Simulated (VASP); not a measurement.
# ZrBeAs (P1) in VASP: single point with r2SCAN

Aim: the single point of ZrBeAs with r2SCAN.

Everything below comes from runs of VASP 6.6.1. Logs are shortened: lines on timing, memory, paths and dates and some standing lists are left out, and cuts for length are marked.

## 1. The structure

The typed cell holds 6 atoms: a = 3.974 Å, b = 3.922 Å, c = 6.650 Å, α = 90.71°, β = 88.95°, γ = 90.73°.

The cell was built by a generator and needn't be a form met in nature.

## 2. Single point, r2SCAN

POSCAR

```
ZrBeAs
1.0
    3.9740204000     -0.0249883900      0.0366481800
   -0.0249883900      3.9213850600     -0.0245094500
    0.0607932000     -0.0406579100      6.6497795800
As Zr Be
2 2 2
Direct
    0.0058190000      0.5057060000      0.7755420000
    0.4917960000      0.9924020000      0.2318260000
    0.9824870000      0.4981310000      0.3662390000
    0.5047320000      0.9708850000      0.6310710000
    0.0402580000      0.0053770000      0.0061360000
    0.4656320000      0.5464450000      0.0203450000
```

INCAR.step1

```
SYSTEM = ZrBeAs
PREC = Accurate
ENCUT = 520
ISMEAR = -1
SIGMA = 0.142
LREAL = .False.
LASPH = .True.
NELM = 100
NBANDS = 28
GGA = PE
ALGO = Normal
EDIFF = 1E-4
LWAVE = .True.
LCHARG = .False.
```

INCAR.step2

```
SYSTEM = ZrBeAs
PREC = Accurate
ENCUT = 520
EDIFF = 1E-6
ISMEAR = -1
SIGMA = 0.142
LREAL = .False.
LASPH = .True.
NELM = 100
ALGO = Normal
ISIF = 2
LWAVE = .False.
LCHARG = .True.
METAGGA = R2SCAN
LMIXTAU = .True.
LELF = .True.
LVHAR = .True.
NBANDS = 28
ISTART = 1
```

KPOINTS

```
Automatic mesh
0
Gamma
  5 5 3
  0.5 0.5 0.5
```

Potentials or basis: VASP PAW PBE potentials, release 64 (As, Zr_sv, Be).

Launch:

```sh
> cat potpaw_PBE.64/As/POTCAR potpaw_PBE.64/Zr_sv/POTCAR potpaw_PBE.64/Be/POTCAR > POTCAR
> cp INCAR.step1 INCAR
> mpirun -np 1 vasp_std > vasp.out
> cp INCAR.step2 INCAR
> mpirun -np 1 vasp_std > vasp.out
```

OUTCAR:

```text
SYSTEM = ZrBeAs
   PREC = Accurate
   ENCUT = 520
   EDIFF = 1E-6
   ISMEAR = -1
   LREAL = .False.
   LASPH = .True.
   NELM = 100
   ISIF = 2
   METAGGA = R2SCAN
   ISTART = 1

 ion  position               nearest neighbor table
   1  0.006  0.506  0.776-   6 2.47   5 2.48   5 2.51   3 2.73   4 2.84   4 2.90   4 3.03   4 3.04

   2  0.492  0.992  0.232-   6 2.23   5 2.36   6 2.61   5 2.62   4 2.66   3 2.91   3 2.92   3 2.93
                             3 2.97
   3  0.982  0.498  0.366-   1 2.73   2 2.91   2 2.92   2 2.93   2 2.97   6 2.98   5 3.07   6 3.12
                             5 3.14   4 3.17   4 3.29   4 3.29   4 3.47
   4  0.505  0.971  0.631-   2 2.66   1 2.84   1 2.90   1 3.03   1 3.04   5 3.08   6 3.10   3 3.17
                             3 3.29   3 3.29   3 3.47
   5  0.040  0.005  0.006-   2 2.36   1 2.48   1 2.51   2 2.62   3 3.07   4 3.08   3 3.14
   6  0.466  0.546  0.020-   2 2.23   1 2.47   2 2.61   3 2.98   4 3.10   3 3.12

  LATTYP: Found a triclinic cell.
 ALAT       =     3.9742679387
 B/A-ratio  =     1.3959033555
 C/A-ratio  =     1.6733098662
 COS(alpha) =     0.0044012161
 COS(beta)  =     0.0184002647
 COS(gamma) =     0.7073928812

  Lattice vectors:

 A1 = (   3.9740204000,  -0.0249883900,   0.0366481800)
 A2 = (   3.9490320100,   3.8963966700,   0.0121387300)
 A3 = (   0.0607932000,  -0.0406579100,   6.6497795800)

Analysis of symmetry for initial positions (statically):
=====================================================================
 Subroutine PRICEL returns:
 Original cell was already a primitive cell.

 Routine SETGRP: Setting up the symmetry group for a
 triclinic supercell.

 Subroutine GETGRP returns: Found  1 space group operations
 (whereof  1 operations were pure point group operations)
 out of a pool of  2 trial point group operations.

The static configuration has the point symmetry C_1 .

Analysis of symmetry for dynamics (positions and initial velocities):
=====================================================================
 Subroutine PRICEL returns:
 Original cell was already a primitive cell.

 Routine SETGRP: Setting up the symmetry group for a
 triclinic supercell.

 Subroutine GETGRP returns: Found  1 space group operations
 (whereof  1 operations were pure point group operations)
 out of a pool of  2 trial point group operations.

The dynamic configuration has the point symmetry C_1 .

 Subroutine INISYM returns: Found  1 space group operations
 (whereof  1 operations are pure point group operations),
 and found     1 'primitive' translations

----------------------------------------------------------------------------------------

                                     Primitive cell

  volume of cell :     103.6112

  direct lattice vectors                    reciprocal lattice vectors
     3.974020400 -0.024988390  0.036648180     0.251665462  0.001589378 -0.002291043
    -0.024988390  3.921385060 -0.024509450     0.001589378  0.255031720  0.001544778
     0.060793200 -0.040657910  6.649779580    -0.001381117  0.000931225  0.150399244

  length of vectors
     3.974267939  3.921541269  6.650181753     0.251680908  0.255041351  0.150408468

  position of ions in fractional coordinates (direct lattice)
     0.005819000  0.505706000  0.775542000
     0.491796000  0.992402000  0.231826000
     0.982487000  0.498131000  0.366239000
     0.504732000  0.970885000  0.631071000
     0.040258000  0.005377000  0.006136000
     0.465632000  0.546445000  0.020345000

  ion indices of the primitive-cell ions
   primitive index   ion index
                 1           1
                 2           2
                 3           3
                 4           4
                 5           5
                 6           6

----------------------------------------------------------------------------------------

 KPOINTS: Automatic mesh

Automatic generation of k-mesh.
 Grid dimensions read from file:
 generate k-points for:    5    5    3

 Generating k-lattice:

  Cartesian coordinates                     Fractional coordinates (reciprocal lattice)
     0.050333092  0.000317876 -0.000458209     0.200000000 -0.000000000  0.000000000
     0.000317876  0.051006344  0.000308956     0.000000000  0.200000000  0.000000000
    -0.000460372  0.000310408  0.050133081     0.000000000  0.000000000  0.333333333

  Length of vectors
     0.050336182  0.051008270  0.050136156

  Shift w.r.t. Gamma in fractional coordinates (k-lattice)
     0.500000000  0.500000000  0.500000000

 Subroutine IBZKPT returns following result:
 ===========================================

 Found     38 irreducible k-points:

 Following reciprocal coordinates:
            Coordinates               Weight
  0.100000  0.100000  0.166667      2.000000
  0.300000  0.100000  0.166667      2.000000
  0.500000  0.100000  0.166667      2.000000
 -0.300000  0.100000  0.166667      2.000000
 -0.100000  0.100000  0.166667      2.000000
  0.100000  0.300000  0.166667      2.000000
[... 16 lines left out ...]
  0.500000 -0.100000  0.166667      2.000000
 -0.300000 -0.100000  0.166667      2.000000
 [... further k-points ...]
   k-points           NKPTS =     38   k-points in BZ     NKDIM =     38   number of bands    NBANDS=     28
   number of dos      NEDOS =    301   number of ions     NIONS =      6
   total plane-waves  NPLWV =  45000
   dimension x,y,z NGX =    30 NGY =   30 NGZ =   50
   dimension x,y,z NGXF=    60 NGYF=   60 NGZF=  100
   ions per type =               2   2   2
   NGX,Y,Z   is equivalent  to a cutoff of  12.55, 12.72, 12.50 a.u.
   NGXF,Y,Z  is equivalent  to a cutoff of  25.10, 25.44, 25.00 a.u.
 SYSTEM =  ZrBeAs
   PREC   = accura    normal or accurate (medium, high low for compatibility)
   ISTART =      1    job   : 0-new  1-cont  2-samecut
   ICHARG =      0    charge: 1-file 2-atom 10-const
   ISPIN  =      1    spin polarized calculation?
   LNONCOLLINEAR =      F non collinear calculations
   LSORBIT =      F    spin-orbit coupling
   LASPH  =      T    aspherical Exc in radial PAW
   ENCUT  =  520.0 eV  38.22 Ry    6.18 a.u.   7.39  7.29 12.36*2*pi/ulx,y,z
   NELM   =    100;   NELMIN=  2; NELMDL=  0     # of ELM steps
   EDIFF  = 0.1E-05   stopping-criterion for ELM
   LREAL  =      F    real-space projection
   EDIFFG = 0.1E-04   stopping-criterion for IOM
   NSW    =      0    number of steps for IOM
   IBRION =     -1    ionic relax: 0-MD 1-quasi-New 2-CG
   NFREE  =      0    steps in history (QN), initial steepest desc. (CG)
   ISIF   =      2    stress and relaxation
   ISYM   =      2    0-nonsym 1-usesym 2-fastsym
   POTIM  = 0.5000    time-step for ionic-motion
   TEBEG  =    0.0;   TEEND  =   0.0 temperature during run
   PSTRESS=    0.0 pullay stress
   NELECT =      38.0000    total number of electrons
   NUPDOWN=      -1.0000    fix difference up-down
   EMIN   =  10.00;   EMAX   =-10.00  energy-range for DOS
   EFERMI =   0.00;   METHOD = LEGACY
   ISMEAR =    -1;   SIGMA  =   0.14  broadening in eV -4-tet -1-fermi 0-gaus
   EFERMI_NEDOS =   21; number of points for ismear=-14 and -15
   IALGO  =     38    algorithm
   IMIX   =      4    mixing-type and parameters
     AMIX     =   0.40;   BMIX     =  1.00
     AMIX_MAG =   1.60;   BMIX_MAG =  1.00
  volume/ion in A,a.u.               =      17.27       116.53
  Fermi-wavevector in a.u.,A,eV,Ry     =   1.171837  2.214451 18.683545  1.373202
  Thomas-Fermi vector in A             =   2.308275
   LORBIT       =      0    0 simple, 1 ext, 2 COOP (PROOUT), +10 PAW based schemes
   METAGGA = R2SCAN    functional components
   LHFCALC =     F    Hartree Fock is set to
   AEXX    =    0.0000 exact exchange contribution
   IVDW    =     0    specifies the selected vdW correction
   LEPSILON=     F    determine dielectric tensor
   LRPA    =     F    only Hartree local field effects (RPA)
 non-spin polarized calculation
  energy-cutoff  :      520.00
  volume of cell :      103.61
 maximum number of plane-waves:      2814
 NGX is ok and might be reduce to    30
   NGX = 15   NGY = 15   NGZ = 25

 number of electron      38.0000001 magnetization

 Free energy of the ion-electron system (eV)
  ---------------------------------------------------
  ext. energy  EPLUGINS =         0.00000000
  ---------------------------------------------------
  free energy    TOTEN  =       -85.52767041 eV

  energy without entropy =      -85.23159998  energy(sigma->0) =      -85.37963519

 E-fermi :   8.1373     XC(G=0): -11.4121

 val. band max:        8.1344062792   @ k =   0.1000   0.1000   0.5000
 cond. band min:       8.1379467888   @ k =  -0.1000   0.1000   0.5000
 fundamental gap:      0.0035405096
 Fermi energy:         8.1372605825

 k-point     1 :       0.1000    0.1000    0.1667
  band No.  band energies     occupation
      1     -43.0094      2.00000
      2     -42.9073      2.00000
      3     -20.4849      2.00000
      4     -20.4647      2.00000
      5     -20.4026      2.00000
      6     -20.2539      2.00000
[... 20 lines left out ...]
     27      11.1271      0.00000
     28      11.5477      0.00000

 k-point     2 :       0.3000    0.1000    0.1667
  band No.  band energies     occupation
      1     -42.9998      2.00000
      2     -42.9131      2.00000
      3     -20.5352      2.00000
      4     -20.4791      2.00000
      5     -20.4155      2.00000
      6     -20.2597      2.00000
[... 20 lines left out ...]
     27      11.5241      0.00000
     28      12.3553      0.00000

 k-point     3 :       0.5000    0.1000    0.1667
  band No.  band energies     occupation
      1     -42.9935      2.00000
      2     -42.9172      2.00000
      3     -20.5476      2.00000
      4     -20.5337      2.00000
      5     -20.3758      2.00000
      6     -20.2904      2.00000
[... 616 lines left out ...]
      3     -20.5476      2.00000
      4     -20.5336      2.00000
      5     -20.3758      2.00000
      6     -20.2903      2.00000
[... 20 lines left out ...]
     27      11.7836      0.00000
     28      12.0159      0.00000

 k-point    24 :      -0.3000   -0.1000    0.1667
  band No.  band energies     occupation
      1     -42.9998      2.00000
      2     -42.9131      2.00000
      3     -20.5348      2.00000
      4     -20.4793      2.00000
      5     -20.4153      2.00000
      6     -20.2599      2.00000
[... 20 lines left out ...]
     27      11.4070      0.00000
     28      12.3176      0.00000

 [... further k-points ...]

------------------------ aborting loop because EDIFF is reached ----------------------------------------

  FORCE on cell =-STRESS in cart. coord.  units (eV):
  Direction    XX          YY          ZZ          XY          YZ          ZX
  --------------------------------------------------------------------------------------
  -------------------------------------------------------------------------------------
  Total       -8.5562793     -8.4951555      0.3158070     -0.0314156      0.5774903     -0.0803564
  in kB     -132.3088842   -131.3637045      4.8834388     -0.4857908      8.9299448     -1.2425801
  external PRESSURE =     -86.2630500 kB  Pullay stress =       0.0000000 kB

 VOLUME and BASIS-vectors are now :
 -----------------------------------------------------------------------------
  energy-cutoff  :      520.00
  volume of cell :      103.61
      direct lattice vectors                 reciprocal lattice vectors
     3.974020400 -0.024988390  0.036648180     0.251665462  0.001589378 -0.002291043
    -0.024988390  3.921385060 -0.024509450     0.001589378  0.255031720  0.001544778
     0.060793200 -0.040657910  6.649779580    -0.001381117  0.000931225  0.150399244

 POSITION                                       TOTAL-FORCE (eV/Angst)
 -----------------------------------------------------------------------------------
      0.05764      1.95139      5.14500        -0.289984     -0.458810      0.297481
      1.94370      3.86988      1.53529         0.305061      0.424501      0.007651
      3.91424      1.91392      2.45921         0.000442      0.175736     -1.321017
      2.01992      3.76894      4.19118         0.089964      0.141318      1.698583
      0.16022      0.01983      0.04215        -0.060354      0.066232     -0.121872
      1.83801      2.13036      0.13896        -0.045129     -0.348978     -0.560826
 -----------------------------------------------------------------------------------
    total drift:                               -0.000115     -0.000014     -0.000794

  FREE ENERGIE OF THE ION-ELECTRON SYSTEM (eV)
  ---------------------------------------------------
  free  energy   TOTEN  =       -85.5276704118 eV

  energy  without entropy=      -85.2315999757  energy(sigma->0) =      -85.37963519
```

Wall time 4.1 min (1 thread of Intel Xeon Platinum 8488C (Sapphire Rapids), shared host); peak memory 0.28 GiB.

What came out:

| Property | Result |
| --- | --- |
| Free energy | -85.5277 eV |
| Pressure | -8.6 GPa |
| Largest force | 1.707 eV/Å |
| Band gap on the k mesh | none (metal or under the smearing width) |

Forces in eV/Å, atoms in the order of the input:
```
As  -0.290 -0.459  0.297
As   0.305  0.425  0.008
Zr   0.000  0.176 -1.321
Zr   0.090  0.141  1.699
Be  -0.060  0.066 -0.122
Be  -0.045 -0.349 -0.561
```

Stress tensor (GPa, compression positive):
```
-13.23  -0.05  -0.12
 -0.05 -13.14   0.89
 -0.12   0.89   0.49
```

Levels at points of the mesh, in eV from the Fermi level:
| k point | band 16 | band 17 | band 18 | band 19 | band 20 | band 21 | band 22 | band 23 |
| --- | --- | --- | --- | --- | --- | --- | --- | --- |
| (0.50, 0.50, 0.50) | -4.98 | -1.54 | -1.53 | 0.99 | 1.21 | 1.59 | 1.82 | 2.00 |

Caveat: the PAW data sets were made with another functional, which shifts forces and pressure a little.
